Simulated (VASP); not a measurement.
Output of a VASP run:

**OSZICAR**
```
       N       E                     dE             d eps       ncg     rms          rms(c)
DAV:   1    -0.934702699875E+02   -0.93470E+02   -0.25068E-05   616   0.730E-03    0.855E-03
RMM:   2    -0.934702705295E+02   -0.54196E-06   -0.69309E-07   330   0.190E-03    0.516E-03
RMM:   3    -0.934702713246E+02   -0.79510E-06   -0.81885E-08   193   0.575E-04    0.186E-03
RMM:   4    -0.934702717553E+02   -0.43071E-06   -0.14771E-08   114   0.430E-04
   1 F= -.93470272E+02 E0= -.93470272E+02  d E =-.147801E-14
```

OUTCAR:
```
------------------------ aborting loop because EDIFF is reached ----------------------------------------
  FORCE on cell =-STRESS in cart. coord.  units (eV):
  Direction    XX          YY          ZZ          XY          YZ          ZX
  --------------------------------------------------------------------------------------
  Total        6.7988248      6.7988238      0.2084025      0.0000000      0.0000000     -0.0000000
  in kB        5.9420147      5.9420138      0.1821389      0.0000000      0.0000000     -0.0000000
  external PRESSURE =       4.0220558 kB  Pullay stress =       0.0000000 kB
  volume of cell :     1833.20
      direct lattice vectors                 reciprocal lattice vectors
    14.252254588  0.000000000  0.000000000     0.070164337  0.040509402  0.000000000
    -7.126127294 12.342813562  0.000000000     0.000000000  0.081018805  0.000000000
     0.000000000  0.000000000 10.421085776     0.000000000  0.000000000  0.095959291
 POSITION                                       TOTAL-FORCE (eV/Angst)
 -----------------------------------------------------------------------------------
      0.74931      1.29784      0.00000        -0.013397     -0.023204     -0.000000
      3.25213      0.00000      3.47369         0.026794      0.000000      0.000000
     -1.62606      2.81643      6.94739        -0.013397      0.023204      0.000000
     -1.62606      5.41211      0.00000        -0.013397     -0.023204     -0.000000
      0.87675      4.11427      3.47369         0.026794      0.000000     -0.000000
     -4.00144      6.93070      6.94739        -0.013397      0.023204     -0.000000
     -4.00144      9.52639      0.00000        -0.013397     -0.023204      0.000000
     -1.49863      8.22855      3.47369         0.026794      0.000000     -0.000000
     -6.37682     11.04497      6.94739        -0.013397      0.023204     -0.000000
      5.50006      1.29784      0.00000        -0.013397     -0.023204     -0.000000
      8.00289      0.00000      3.47369         0.026794      0.000000     -0.000000
      3.12468      2.81643      6.94739        -0.013397      0.023204      0.000000
      3.12468      5.41211      0.00000        -0.013397     -0.023204      0.000000
      5.62752      4.11427      3.47369         0.026794      0.000000     -0.000000
      0.74930      6.93070      6.94739        -0.013397      0.023204     -0.000000
      0.74930      9.52639      0.00000        -0.013397     -0.023204      0.000000
      3.25214      8.22855      3.47369         0.026794      0.000000      0.000000
     -1.62607     11.04497      6.94739        -0.013397      0.023204     -0.000000
     10.25082      1.29784      0.00000        -0.013397     -0.023204     -0.000000
     12.75364      0.00000      3.47369         0.026794      0.000000     -0.000000
      7.87544      2.81643      6.94739        -0.013397      0.023204      0.000000
      7.87544      5.41211      0.00000        -0.013397     -0.023204     -0.000000
     10.37826      4.11427      3.47369         0.026794      0.000000     -0.000000
      5.50006      6.93070      6.94739        -0.013397      0.023204      0.000000
      5.50006      9.52639      0.00000        -0.013397     -0.023204      0.000000
      8.00288      8.22855      3.47369         0.026794      0.000000      0.000000
      3.12469     11.04497      6.94739        -0.013397      0.023204      0.000000
      1.16230      2.01317      5.21054         0.001001      0.001733     -0.000000
      2.42616      0.00000      8.68423        -0.002001      0.000000      0.000000
     -1.21308      2.10111      1.73685         0.001001     -0.001733      0.000000
     -1.21307      6.12743      5.21054         0.001001      0.001733     -0.000000
      0.05078      4.11427      8.68423        -0.002001      0.000000      0.000000
     -3.58845      6.21538      1.73685         0.001001     -0.001733      0.000000
     -3.58844     10.24170      5.21054         0.001001      0.001733      0.000000
     -2.32460      8.22855      8.68423        -0.002001      0.000000      0.000000
     -5.96382     10.32965      1.73685         0.001001     -0.001733      0.000000
      5.91305      2.01317      5.21054         0.001001      0.001733      0.000000
      7.17690      0.00000      8.68423        -0.002001      0.000000      0.000000
      3.53767      2.10111      1.73685         0.001001     -0.001733     -0.000000
      3.53768      6.12743      5.21054         0.001001      0.001733     -0.000000
      4.80153      4.11427      8.68423        -0.002001      0.000000      0.000000
      1.16230      6.21538      1.73685         0.001001     -0.001733     -0.000000
      1.16230     10.24170      5.21054         0.001001      0.001733      0.000000
      2.42615      8.22855      8.68423        -0.002001      0.000000      0.000000
     -1.21308     10.32965      1.73685         0.001001     -0.001733     -0.000000
     10.66380      2.01317      5.21054         0.001001      0.001733     -0.000000
     11.92765      0.00000      8.68423        -0.002001      0.000000      0.000000
      8.28843      2.10111      1.73685         0.001001     -0.001733      0.000000
      8.28842      6.12743      5.21054         0.001001      0.001733     -0.000000
      9.55228      4.11427      8.68423        -0.002001      0.000000      0.000000
      5.91306      6.21538      1.73685         0.001001     -0.001733      0.000000
      5.91305     10.24170      5.21054         0.001001      0.001733      0.000000
      7.17690      8.22855      8.68423        -0.002001      0.000000     -0.000000
      3.53768     10.32965      1.73685         0.001001     -0.001733     -0.000000
 -----------------------------------------------------------------------------------
    total drift:                                0.011767     -0.016557     -0.000000
...
```
(Selected blocks of OUTCAR.)

File POSCAR:
```
Hg27Te27
1
   14.2522545882     0.0000000000     0.0000000000
   -7.1261272940    12.3428135621     0.0000000000
    0.0000000000     0.0000000000    10.4210857758
Hg Te
27 27
Direct
  0.1051495689   0.1051495689   0.0000000000
  0.2281834311   0.0000000000   0.3333330000
  0.0000000000   0.2281834311   0.6666670000
  0.1051495689   0.4384825689   0.0000000000
  0.2281834311   0.3333330000   0.3333330000
  0.0000000000   0.5615174311   0.6666670000
  0.1051495689   0.7718165689   0.0000000000
  0.2281834311   0.6666670000   0.3333330000
  0.0000000000   0.8948504311   0.6666670000
  0.4384825689   0.1051495689   0.0000000000
  0.5615174311   0.0000000000   0.3333330000
  0.3333330000   0.2281834311   0.6666670000
  0.4384825689   0.4384825689   0.0000000000
  0.5615174311   0.3333330000   0.3333330000
  0.3333330000   0.5615174311   0.6666670000
  0.4384825689   0.7718165689   0.0000000000
  0.5615174311   0.6666670000   0.3333330000
  0.3333330000   0.8948504311   0.6666670000
  0.7718165689   0.1051495689   0.0000000000
  0.8948504311   0.0000000000   0.3333330000
  0.6666670000   0.2281834311   0.6666670000
  0.7718165689   0.4384825689   0.0000000000
  0.8948504311   0.3333330000   0.3333330000
  0.6666670000   0.5615174311   0.6666670000
  0.7718165689   0.7718165689   0.0000000000
  0.8948504311   0.6666670000   0.3333330000
  0.6666670000   0.8948504311   0.6666670000
  0.1631044156   0.1631044156   0.5000000000
  0.1702295844   0.0000000000   0.8333330000
  0.0000000000   0.1702295844   0.1666670000
  0.1631044156   0.4964374156   0.5000000000
  0.1702295844   0.3333330000   0.8333330000
  0.0000000000   0.5035625844   0.1666670000
  0.1631044156   0.8297704156   0.5000000000
  0.1702295844   0.6666670000   0.8333330000
  0.0000000000   0.8368955844   0.1666670000
  0.4964374156   0.1631044156   0.5000000000
  0.5035625844   0.0000000000   0.8333330000
  0.3333330000   0.1702295844   0.1666670000
  0.4964374156   0.4964374156   0.5000000000
  0.5035625844   0.3333330000   0.8333330000
  0.3333330000   0.5035625844   0.1666670000
  0.4964374156   0.8297704156   0.5000000000
  0.5035625844   0.6666670000   0.8333330000
  0.3333330000   0.8368955844   0.1666670000
  0.8297704156   0.1631044156   0.5000000000
  0.8368955844   0.0000000000   0.8333330000
  0.6666670000   0.1702295844   0.1666670000
  0.8297704156   0.4964374156   0.5000000000
  0.8368955844   0.3333330000   0.8333330000
  0.6666670000   0.5035625844   0.1666670000
  0.8297704156   0.8297704156   0.5000000000
  0.8368955844   0.6666670000   0.8333330000
  0.6666670000   0.8368955844   0.1666670000
```

Q: Write an INCAR and KPOINTS that could have produced this output.

A: This is not unique; one that fits is the input of the run itself, PBE GGA, plane waves, VASP's PBE PAW potentials (set 64).

INCAR:
```
SYSTEM = Hg27Te27
PREC = Normal; ENCUT = 400; LREAL = Auto
LASPH = .True.; SYMPREC = 1E-4
EDIFF = 1E-6; NELM = 100; NELMIN = 4
ALGO = Fast; LMAXMIX = 6
ISMEAR = 0; SIGMA = 0.05
GGA = PE
LWAVE = .False.; LCHARG = .False.; LORBIT = 11
LVHAR = .True.
```

### KPOINTS
```
K-points
0
G
  1 1 1
```

POTCAR, in this order: Hg Te (PBE.64 set). Program: vasp_gam. Read from the step before: WAVECAR.

The supercell is sampled at Γ alone, which is coarse: total energies, pressure and levels can be off, energies of defects by several tenths of an eV.

The cell is a supercell, built from a database entry that may be metastable or hypothetical.
